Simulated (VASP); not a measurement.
# TaSiO4 (P-43m) in VASP: single point with PBE

Aim: the single point of TaSiO4 with PBE.

Program: VASP 6.6.1. These are calculated values, not measurements. Logs are shortened: lines on timing, memory, paths and dates and some standing lists are left out, and cuts for length are marked.

### Step 1. The cell of the first run

It takes space group P-43m (No. 215, cubic). Conventional cell: a = 4.166 Å, b = 4.166 Å, c = 4.166 Å, α = 90.00°, β = 90.00°, γ = 90.00°. Ta (site symmetry -43m) has 4 O at 1.70 Å as nearest neighbours. Si (site symmetry -43m) is surrounded by 4 O at 1.91 Å. O (site symmetry 3m) is surrounded by 1 Ta at 1.70 Å and 1 Si at 1.91 Å.

The cell was built by a generator and needn't be a form met in nature.

### Step 2. Single point, PBE, collinear spin, typed start (random cell by space group and Wyckoff sites (P-43m, No. 215))

File INCAR:

```
PREC = Accurate
ENCUT = 520
EDIFF = 1E-7
ISMEAR = 0
SIGMA = 0.1
LREAL = False
LASPH = True
NELM = 150
ALGO = Normal
ISIF = 2
LWAVE = False
LCHARG = True
ISPIN = 2
MAGMOM = 1 0 0 0 0 0
LORBIT = 11
LMAXMIX = 4
GGA = PE
LELF = True
LVHAR = True
NBANDS = 32
```

File KPOINTS:

```
Automatic mesh
0
Gamma
  4 4 4
```

File POSCAR:

```
TaSiO4
1.0
    4.1664383700      0.0000000000      0.0000000000
    0.0000000000      4.1664383700      0.0000000000
    0.0000000000      0.0000000000      4.1664383700
Ta Si O
1 1 4
Direct
    0.0000000000      0.0000000000      0.0000000000
    0.5000000000      0.5000000000      0.5000000000
    0.2358587600      0.2358587600      0.2358587600
    0.7641412400      0.7641412400      0.2358587600
    0.7641412400      0.2358587600      0.7641412400
    0.2358587600      0.7641412400      0.7641412400
```

Potentials or basis: VASP PAW PBE potentials, release 64 (Ta_pv, Si, O).

Launch:

```
$ cat potpaw_PBE.64/Ta_pv/POTCAR potpaw_PBE.64/Si/POTCAR potpaw_PBE.64/O/POTCAR > POTCAR
$ mpirun -np 1 vasp_std > vasp.out
```

OUTCAR:

```text
PREC = Accurate
   ENCUT = 520
   EDIFF = 1E-7
   ISMEAR = 0
   LREAL = False
   LASPH = True
   NELM = 150
   ISIF = 2
   ISPIN = 2
   LORBIT = 11
   GGA = PE

 ion  position               nearest neighbor table
   1  0.000  0.000  0.000-   3 1.70   4 1.70   5 1.70   6 1.70
   2  0.500  0.500  0.500-   3 1.91   4 1.91   5 1.91   6 1.91
   3  0.236  0.236  0.236-   1 1.70   2 1.91
   4  0.764  0.764  0.236-   1 1.70   2 1.91
   5  0.764  0.236  0.764-   1 1.70   2 1.91
   6  0.236  0.764  0.764-   1 1.70   2 1.91

  LATTYP: Found a simple cubic cell.
 ALAT       =     4.1664383700

  Lattice vectors:

 A1 = (   4.1664383700,   0.0000000000,   0.0000000000)
 A2 = (   0.0000000000,   4.1664383700,   0.0000000000)
 A3 = (   0.0000000000,   0.0000000000,   4.1664383700)

Analysis of symmetry for initial positions (statically):
=====================================================================
 Subroutine PRICEL returns:
 Original cell was already a primitive cell.

 Routine SETGRP: Setting up the symmetry group for a
 simple cubic supercell.

 Subroutine GETGRP returns: Found 24 space group operations
 (whereof 24 operations were pure point group operations)
 out of a pool of 48 trial point group operations.

The static configuration has the point symmetry T_d .

Analysis of symmetry for dynamics (positions and initial velocities):
=====================================================================
 Subroutine PRICEL returns:
 Original cell was already a primitive cell.

 Routine SETGRP: Setting up the symmetry group for a
 simple cubic supercell.

 Subroutine GETGRP returns: Found 24 space group operations
 (whereof 24 operations were pure point group operations)
 out of a pool of 48 trial point group operations.

The dynamic configuration has the point symmetry T_d .

Analysis of structural, dynamic, and magnetic symmetry:
=====================================================================
 Subroutine PRICEL returns:
 Original cell was already a primitive cell.

 Routine SETGRP: Setting up the symmetry group for a
 simple cubic supercell.

 Subroutine GETGRP returns: Found 24 space group operations
 (whereof 24 operations were pure point group operations)
 out of a pool of 48 trial point group operations.

The overall configuration has the point symmetry T_d .

[... 122 lines left out ...]
 spin polarized calculation
 Gauss-broadening in eV      SIGMA  =   0.10
  energy-cutoff  :      520.00
  volume of cell :       72.33
 maximum number of plane-waves:      1956
 NGX is ok and might be reduce to    32
   NGX = 15   NGY = 15   NGZ = 15

 number of electron      39.0000010 magnetization       0.0005585

 Free energy of the ion-electron system (eV)
  ---------------------------------------------------
  ext. energy  EPLUGINS =         0.00000000
  ---------------------------------------------------
  free energy    TOTEN  =       -46.08698987 eV

  energy without entropy =      -46.07224484  energy(sigma->0) =      -46.07961735

 E-fermi :   5.9801     XC(G=0): -10.5833

 val. band max:        5.9170380874   @ k =   0.2500   0.2500   0.2500
 cond. band min:       6.0170939158   @ k =   0.5000   0.2500   0.0000
 fundamental gap:      0.1000558284
 Fermi energy:         5.9801113997

 spin component 1

 k-point     1 :       0.0000    0.0000    0.0000
  band No.  band energies     occupation
      1     -30.5732      1.00000
      2     -30.5732      1.00000
      3     -30.5732      1.00000
      4     -15.7254      1.00000
      5     -13.8398      1.00000
      6     -13.8398      1.00000
[... 329 lines left out ...]
     30      14.8816      0.00000
     31      14.8816      0.00000
 Fermi energy:         5.9801113997

 spin component 2

 k-point     1 :       0.0000    0.0000    0.0000
  band No.  band energies     occupation
      1     -30.5731      1.00000
      2     -30.5731      1.00000
      3     -30.5731      1.00000
      4     -15.7253      1.00000
      5     -13.8397      1.00000
      6     -13.8397      1.00000
[... 329 lines left out ...]
     30      14.8817      0.00000
     31      14.8817      0.00000
 [bands above 31 left out]

------------------------ aborting loop because EDIFF is reached ----------------------------------------

  FORCE on cell =-STRESS in cart. coord.  units (eV):
  Direction    XX          YY          ZZ          XY          YZ          ZX
  --------------------------------------------------------------------------------------
  -------------------------------------------------------------------------------------
  Total       19.5514907     19.5514907     19.5514907      0.0000000      0.0000000      0.0000000
  in kB      433.1073667    433.1073667    433.1073667      0.0000000      0.0000000      0.0000000
  external PRESSURE =     433.1073667 kB  Pullay stress =       0.0000000 kB

 VOLUME and BASIS-vectors are now :
 -----------------------------------------------------------------------------
  energy-cutoff  :      520.00
  volume of cell :       72.33
      direct lattice vectors                 reciprocal lattice vectors
     4.166438370  0.000000000  0.000000000     0.240013151  0.000000000  0.000000000
     0.000000000  4.166438370  0.000000000     0.000000000  0.240013151  0.000000000
     0.000000000  0.000000000  4.166438370     0.000000000  0.000000000  0.240013151

 POSITION                                       TOTAL-FORCE (eV/Angst)
 -----------------------------------------------------------------------------------
      0.00000      0.00000      0.00000        -0.000000      0.000000      0.000000
      2.08322      2.08322      2.08322        -0.000000      0.000000      0.000000
      0.98269      0.98269      0.98269         6.044471      6.044471      6.044471
      3.18375      3.18375      0.98269        -6.044471     -6.044471      6.044471
      3.18375      0.98269      3.18375        -6.044471      6.044471     -6.044471
      0.98269      3.18375      3.18375         6.044471     -6.044471     -6.044471
 -----------------------------------------------------------------------------------
    total drift:                               -0.000000     -0.000000     -0.000000

  FREE ENERGIE OF THE ION-ELECTRON SYSTEM (eV)
  ---------------------------------------------------
  free  energy   TOTEN  =       -46.0869898669 eV

  energy  without entropy=      -46.0722448397  energy(sigma->0) =      -46.07961735

 total charge

# of ion       s       p       d       tot
------------------------------------------
    1        0.490   6.520   3.001  10.011
    2        0.797   0.575   0.000   1.372
    3        1.591   3.562   0.000   5.153
    4        1.591   3.562   0.000   5.153
    5        1.591   3.562   0.000   5.153
    6        1.591   3.562   0.000   5.153
--------------------------------------------------
tot          7.652  21.342   3.001  31.995

 magnetization (x)

# of ion       s       p       d       tot
------------------------------------------
    1        0.000   0.000   0.000   0.000
    2        0.000   0.000   0.000   0.000
    3        0.000   0.000   0.000   0.000
    4        0.000   0.000   0.000   0.000
    5        0.000   0.000   0.000   0.000
    6        0.000   0.000   0.000   0.000
--------------------------------------------------
tot          0.000   0.000   0.000   0.000
```

stdout:

```text
POSCAR found type information on POSCAR TaSiO
 POSCAR found :  3 types and       6 ions
 scaLAPACK will be used
 LDA part: xc-table for (Slater+PW92), standard interpolation
 POSCAR, INCAR and KPOINTS ok, starting setup
 FFT: planning ... GRIDC
 FFT: planning ... GRID_SOFT
 FFT: planning ... GRID
 WAVECAR not read
 entering main loop
```

Run time: 70 s. Hardware: 1 thread of AMD EPYC 7R13 (Zen 3), shared host; peak memory 0.19 GiB.

Results:

| Quantity | Value |
| --- | --- |
| Free energy | -46.0870 eV |
| Pressure | 43.3 GPa |
| Largest force | 10.469 eV/Å |
| Band gap on the k mesh | none (metal or under the smearing width) |
| Net moment | 0.00 μB per cell |
| Valence electrons inside the program's atomic spheres | Ta 10.01; Si 1.37; O 5.15 |

Forces on the atoms (eV/Å):
```
Ta   0.000  0.000  0.000
Si   0.000  0.000  0.000
O    6.044  6.044  6.044
O   -6.044 -6.044  6.044
O   -6.044  6.044 -6.044
O    6.044 -6.044 -6.044
```

Caveat: the k mesh is coarse (spacing up to 0.38 Å⁻¹), so the values aren't converged; the pressure on the cell as given is tens of GPa; forces of over 1 eV/Å show positions far from the minimum, so gaps and moduli don't describe the material at rest.
